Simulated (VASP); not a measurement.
All values below come from PBE GGA, VASP's PBE PAW potentials (set 64) (plane waves; VASP 6.6.1).

The input files of a VASP run:

File KPOINTS:
```
Automatic mesh
0
Gamma
8 8 5
0 0 0
```

INCAR:
```
SYSTEM  =  MnSb
PREC  =  Accurate; ENCUT  =  400; LREAL  =  .False.
LASPH  =  .True.
EDIFF  =  1E-6; NELM  =  100; ALGO  =  Normal
LMAXMIX  =  4
ISMEAR  =  1; SIGMA  =  0.1
GGA  =  PE
ISPIN  =  2
IBRION  =  2; NSW  =  60; ISIF  =  3
EDIFFG  =  -0.02
LWAVE  =  .False.; LCHARG  =  .False.; LORBIT  =  10
```

POSCAR:
```
MnSb
1
    4.0861847008     0.0000000000     0.0000000000
   -2.0430923504     3.5387400221     0.0000000000
   -0.0000000000     0.0000000000     5.6340797500
Mn Sb
2 2
Direct
  0.0000000000   0.0000000000   1.0000000000
  0.0000000000   1.0000000000   0.5000000000
  0.6666670000   0.3333330000   0.7500000000
  0.3333330000   0.6666670000   0.2500000000
```

POTCAR, in this order: Mn_pv Sb (PBE.64 set). Program: vasp_std. The INCAR's line for the spin-polarised start is left out here.

What VASP printed:

### OUTCAR
```
 ion  position               nearest neighbor table
   1  0.000  0.000  0.000-   3 2.75   4 2.75   3 2.75   4 2.75   3 2.75   4 2.75   2 2.82   2 2.82
  LATTYP: Found a hexagonal cell.
 ALAT       =     4.0861847008
 C/A-ratio  =     1.3788118165
 Subroutine PRICEL returns:
 Original cell was already a primitive cell.
 Subroutine GETGRP returns: Found 24 space group operations
The static configuration has the point symmetry D_3d.
 The point group associated with its full space group is D_6h.
The dynamic configuration has the point symmetry D_3d.
The overall configuration has the point symmetry D_3d.
 Subroutine INISYM returns: Found 24 space group operations
 Subroutine IBZKPT returns following result:
 Found     30 irreducible k-points:

 Following reciprocal coordinates:
            Coordinates               Weight
  0.000000  0.000000  0.000000      1.000000
  0.125000 -0.000000  0.000000      6.000000
  0.250000 -0.000000  0.000000      6.000000
  0.375000  0.000000  0.000000      6.000000
  0.500000 -0.000000  0.000000      3.000000
  0.125000  0.125000  0.000000      6.000000
  0.250000  0.125000  0.000000     12.000000
  0.375000  0.125000  0.000000     12.000000
  0.250000  0.250000  0.000000      6.000000
  0.375000  0.250000  0.000000      6.000000
  0.000000  0.000000  0.200000      2.000000
  0.125000 -0.000000  0.200000     12.000000
  0.250000 -0.000000  0.200000     12.000000
  0.375000  0.000000  0.200000     12.000000
  0.500000 -0.000000  0.200000      6.000000
  0.125000  0.125000  0.200000     12.000000
  0.250000  0.125000  0.200000     24.000000
  0.375000  0.125000  0.200000     24.000000
  0.250000  0.250000  0.200000     12.000000
  0.375000  0.250000  0.200000     12.000000
  0.000000  0.000000  0.400000      2.000000
  0.125000 -0.000000  0.400000     12.000000
...
```

**OSZICAR**
```
       N       E                     dE             d eps       ncg     rms          rms(c)
DAV:   1     0.270124256257E+03    0.27012E+03   -0.16950E+04  3592   0.114E+03
DAV:   2    -0.135039498523E+02   -0.28363E+03   -0.27348E+03  3218   0.342E+02
DAV:   3    -0.276983177827E+02   -0.14194E+02   -0.13786E+02  3712   0.851E+01
DAV:   4    -0.280141910640E+02   -0.31587E+00   -0.31439E+00  3450   0.122E+01
DAV:   5    -0.280205855919E+02   -0.63945E-02   -0.63924E-02  3556   0.204E+00    0.153E+01
DAV:   6    -0.291089919658E+02   -0.10884E+01   -0.28306E+01  3378   0.532E+01    0.187E+01
DAV:   7    -0.262989834301E+02    0.28100E+01   -0.11589E+01  3256   0.374E+01    0.583E+00
DAV:   8    -0.263751481376E+02   -0.76165E-01   -0.66328E-01  3312   0.462E+00    0.268E+00
DAV:   9    -0.263630029259E+02    0.12145E-01   -0.15423E-01  3346   0.320E+00    0.117E+00
DAV:  10    -0.263654548650E+02   -0.24519E-02   -0.13077E-02  3334   0.828E-01    0.626E-01
DAV:  11    -0.263662345152E+02   -0.77965E-03   -0.17023E-03  3632   0.336E-01    0.282E-01
DAV:  12    -0.263663474558E+02   -0.11294E-03   -0.65558E-04  3572   0.213E-01    0.112E-01
DAV:  13    -0.263663526300E+02   -0.51743E-05   -0.11062E-04  3456   0.772E-02    0.666E-02
DAV:  14    -0.263663714202E+02   -0.18790E-04   -0.48774E-05  3450   0.570E-02    0.216E-02
DAV:  15    -0.263663716407E+02   -0.22047E-06   -0.28524E-06  2920   0.157E-02
   1 F= -.26366372E+02 E0= -.26366738E+02  d E =-.263664E+02  mag=     6.3876
       N       E                     dE             d eps       ncg     rms          rms(c)
DAV:   1    -0.265242929213E+02   -0.15792E+00   -0.19087E+00  3282   0.157E+01    0.382E+00
DAV:   2    -0.265415379570E+02   -0.17245E-01   -0.16061E+00  3316   0.145E+01    0.460E+00
DAV:   3    -0.263713661337E+02    0.17017E+00   -0.44770E-01  3294   0.791E+00    0.676E-01
DAV:   4    -0.263702235811E+02    0.11426E-02   -0.25039E-02  3244   0.716E-01    0.416E-01
DAV:   5    -0.263685660268E+02    0.16576E-02   -0.65749E-03  3394   0.773E-01    0.152E-01
DAV:   6    -0.263685341145E+02    0.31912E-04   -0.33772E-04  3308   0.163E-01    0.881E-02
DAV:   7    -0.263684971440E+02    0.36970E-04   -0.55861E-05  3518   0.599E-02    0.229E-02
DAV:   8    -0.263684997902E+02   -0.26462E-05   -0.62064E-06  3238   0.194E-02    0.768E-03
DAV:   9    -0.263684989149E+02    0.87524E-06   -0.50815E-07  1710   0.612E-03
   2 F= -.26368499E+02 E0= -.26368757E+02  d E =-.212727E-02  mag=     6.3483
       N       E                     dE             d eps       ncg     rms          rms(c)
DAV:   1    -0.263787389716E+02   -0.10239E-01   -0.11917E-01  3254   0.398E+00    0.970E-01
DAV:   2    -0.263807383883E+02   -0.19994E-02   -0.10924E-01  3338   0.381E+00    0.120E+00
DAV:   3    -0.263689814073E+02    0.11757E-01   -0.27949E-02  3318   0.196E+00    0.139E-01
DAV:   4    -0.263688751198E+02    0.10629E-03   -0.16361E-03  3268   0.203E-01    0.107E-01
DAV:   5    -0.263687792575E+02    0.95862E-04   -0.43437E-04  3434   0.193E-01    0.300E-02
DAV:   6    -0.263687820684E+02   -0.28109E-05   -0.13822E-05  3234   0.257E-02    0.178E-02
DAV:   7    -0.263687823827E+02   -0.31431E-06   -0.30512E-06  3094   0.128E-02
   3 F= -.26368782E+02 E0= -.26369047E+02  d E =-.241074E-02  mag=     6.3598
       N       E                     dE             d eps       ncg     rms          rms(c)
DAV:   1    -0.263702433898E+02   -0.14613E-02   -0.29773E-02  3230   0.142E+00    0.300E-01
DAV:   2    -0.263698274007E+02    0.41599E-03   -0.76476E-03  3390   0.975E-01    0.307E-01
DAV:   3    -0.263690422048E+02    0.78520E-03   -0.23007E-03  3304   0.576E-01    0.976E-02
DAV:   4    -0.263689960353E+02    0.46170E-04   -0.24945E-04  3248   0.897E-02    0.451E-02
DAV:   5    -0.263689783217E+02    0.17714E-04   -0.48185E-05  3516   0.648E-02    0.138E-02
DAV:   6    -0.263689773385E+02    0.98319E-06   -0.35717E-06  2686   0.149E-02
   4 F= -.26368977E+02 E0= -.26369209E+02  d E =-.194956E-03  mag=     6.3659
```

### OUTCAR
```
------------------------ aborting loop because EDIFF is reached ----------------------------------------
  FORCE on cell =-STRESS in cart. coord.  units (eV):
  Direction    XX          YY          ZZ          XY          YZ          ZX
  --------------------------------------------------------------------------------------
  Total        0.0561788      0.0561788     -0.0371127      0.0000000     -0.0000000      0.0000000
  in kB        1.1156955      1.1156956     -0.7370480      0.0000000     -0.0000000      0.0000000
  external PRESSURE =       0.4981144 kB  Pullay stress =       0.0000000 kB
  volume of cell :       80.67
      direct lattice vectors                 reciprocal lattice vectors
     4.080124764  0.000000000  0.000000000     0.245090544  0.141503081  0.000000000
    -2.040062382  3.533491962 -0.000000000     0.000000000  0.283006162 -0.000000000
    -0.000000000  0.000000000  5.595768683     0.000000000  0.000000000  0.178706458
 POSITION                                       TOTAL-FORCE (eV/Angst)
 -----------------------------------------------------------------------------------
      4.08012      0.00000      0.00000         0.000000      0.000000     -0.000000
      4.08012      0.00000      2.79788         0.000000     -0.000000     -0.000000
      2.04006      1.17783      4.19683        -0.000000     -0.000000     -0.000000
     -0.00000      2.35566      1.39894         0.000000      0.000000      0.000000
 -----------------------------------------------------------------------------------
    total drift:                                0.000000      0.000000      0.000000
  FREE ENERGIE OF THE ION-ELECTRON SYSTEM (eV)
  ---------------------------------------------------
  free  energy   TOTEN  =       -26.3689773385 eV

  energy  without entropy=      -26.3696735248  energy(sigma->0) =      -26.36920940

 total charge

# of ion       s       p       d       tot
------------------------------------------
    1        0.285   6.235   5.076  11.596
    2        0.285   6.235   5.076  11.596
    3        1.132   1.291   0.050   2.472
    4        1.132   1.291   0.050   2.472
--------------------------------------------------
tot          2.833  15.053  10.251  28.137

 magnetization (x)

# of ion       s       p       d       tot
------------------------------------------
    1        0.033   0.029   3.162   3.224
    2        0.033   0.029   3.162   3.224
    3        0.004  -0.134   0.007  -0.124
    4        0.004  -0.134   0.007  -0.124
--------------------------------------------------
tot          0.073  -0.211   6.338   6.200

 reached required accuracy - stopping structural energy minimisation
```
(Selected blocks of OUTCAR.)

File CONTCAR:
```
MnSb
   1.00000000000000
     4.0801247639830116    0.0000000000000000    0.0000000000000000
    -2.0400623819915058    3.5334919616809120   -0.0000000000000000
    -0.0000000000000000    0.0000000000000000    5.5957686827899282
  Mn              Sb
     2     2
Direct
     1.0000000000000000    0.0000000000000000    0.0000000000000000
     1.0000000000000000    0.0000000000000000    0.5000000000000000
     0.6666669999999968    0.3333330000000032    0.7500000000000000
     0.3333330000000032    0.6666669999999968    0.2500000000000000
```

The run has a spin-polarised start. Other spin orders were not tried in this run.

The structure comes from a computed database's MnSb entry (P6_3/mmc); how it stands against other phases isn't given here. This run relaxes it. Symmetry was kept, so distortions that lower it aren't found. The start is the result of an earlier pass.
